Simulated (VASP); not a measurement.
Given:

```
NaBr
1.0
    0.00000     3.00907     3.00907
    3.00907     0.00000     3.00907
    3.00907     3.00907     0.00000
Na Br
1 1
Direct
  0.00000   0.00000   0.00000
  0.50000   0.50000   0.50000
```

The numbers are results of PBE GGA, VASP's PBE PAW potentials (set 64) (plane waves; VASP 6.6.1), not measurements. Numerical set-up: 480 eV cut-off, 8×8×8 Γ-centred mesh, Gaussian smearing of 0.050 eV, potentials Na_pv Br.

Stress in GPa, positive for a compressed cell; the cube axes lie along x, y and z, and the ions stay on their sites.

| strain | σxx | σyy | σzz |
|---|---|---|---|
| none | 0.14 | 0.14 | 0.14 |
| εxx = -1.0 %, εzz = -1.0 % | 0.68 | 0.35 | 0.68 |
| εzz = +1.0 % | 0.04 | 0.04 | -0.24 |
| εxx = +2.0 %, εyy = +2.0 %, εzz = +2.0 % | -0.91 | -0.91 | -0.91 |

Fit C11 and C12 to these rows, and predict the stress for εyy = +4.0 %, εzz = +4.0 %.

Least squares on Δσ_i = −C11 ε_i − C12 (ε_j + ε_k) over all components shown gives C11 = 38 GPa and C12 = 8 GPa, and so σxx, σyy, σzz = -0.48, -1.70, -1.70 GPa. The run gave -0.61, -1.38, -1.38 GPa; the difference holds the non-linear terms and numerical noise.

Left out are shears, moved atoms, failed runs and, from the fit, strains over 2.5 %.

The compound is NaBr in the rock salt structure.
